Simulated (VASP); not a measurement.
These are optB88-vdW, VASP's PBE PAW potentials (set 64) (plane waves; VASP) values and carry that method's errors.

The input files of a VASP run:

**KPOINTS**
```
kpoints
0
G
8 8 4
```

POSCAR:
```
HfS2
1.0
  1.8191567187  -3.1508716467   0.0000000000
  1.8191567187   3.1508716467   0.0000000000
  0.0000000000   0.0000000000   5.8555912403
Hf S
1 2
Cartesian
  0.0000000000   0.0000000000   0.0000000000
  1.8191567187   1.0502926495   1.4479450780
  1.8191567187  -1.0502926495   4.4076461623
```

INCAR:
```
! general
SYSTEM  =HfS2
PREC    =Accurate
ENCUT   =520
LREAL   =.False.   ! projection in real space or not
LASPH   =.True.

! electronic loop
EDIFF   =1E-7
NELM    =100
ALGO    =Normal   ! blocked Davidson
LMAXMIX =6   ! l cut-off of mixed one-centre charges

! smearing
ISMEAR  =-5   ! tetrahedra, Bloechl

! functional
GGA     =BO
LUSE_VDW=.True.
AGGAC   =0.0
PARAM1  =0.1833333333
PARAM2  =0.22

! ions
ISIF    =2   ! forces and stress, cell fixed

! output
LWAVE   =.False.
LCHARG  =.True.
LORBIT  =11
NEDOS   =601

! other
LEFG    =.True.
```

POTCAR, in this order: Hf_pv S (PBE.64 set). Program: vasp_std.

Task: Estimate the energy per atom (σ→0).

Result: 
```json
{
 "energy per atom (σ→0)": "-5.812 eV/atom"
}
```

### OSZICAR
```
...
DAV:   8    -0.174416780415E+02    0.30627E-01   -0.16365E-01  1302   0.266E+00    0.149E+00
DAV:   9    -0.174373226676E+02    0.43554E-02   -0.27353E-02  1400   0.104E+00    0.575E-01
DAV:  10    -0.174374372351E+02   -0.11457E-03   -0.29098E-03  1449   0.327E-01    0.279E-01
DAV:  11    -0.174374989328E+02   -0.61698E-04   -0.30576E-04  1523   0.121E-01    0.317E-01
DAV:  12    -0.174374740055E+02    0.24927E-04   -0.97046E-05  1414   0.533E-02    0.377E-02
DAV:  13    -0.174374748362E+02   -0.83065E-06   -0.40045E-06  1358   0.157E-02    0.167E-02
DAV:  14    -0.174374748436E+02   -0.74876E-08   -0.75378E-07  1471   0.616E-03
   1 F= -.17437475E+02 E0= -.17437475E+02  d E =0.000000E+00
```

The compound is HfS2 in the 1T layered structure. It was relaxed first.
